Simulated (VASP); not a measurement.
A 63-atom supercell of GaAs (zinc blende) holds Sn on the Ga site with a neighbouring As vacancy in charge state -1. It is relaxed twice, with the total moment held at 1 and at 3 μB. Computed with PBE GGA, VASP's PBE PAW potentials (set 64) (plane waves; VASP 6.6.1). Settings: PREC = Normal, LREAL = Auto, ISYM = 0, NELECT = 253.0, EDIFF = 1E-5, 400 eV cut-off, 1×1×1 Γ-centred mesh, Gaussian smearing of 0.050 eV, potentials Ga As Sn.

The cell is charged, with a uniform compensating background. The supercell is sampled at Γ alone, which is coarse: total energies, pressure and levels can be off, energies of defects by several tenths of an eV.

Problem. Which spin state lies lower, and by how much?

Solution. The state with 1 μB lies lower, by 0.49 eV.

The cell is a supercell with a defect, built from GaAs (zinc blende).
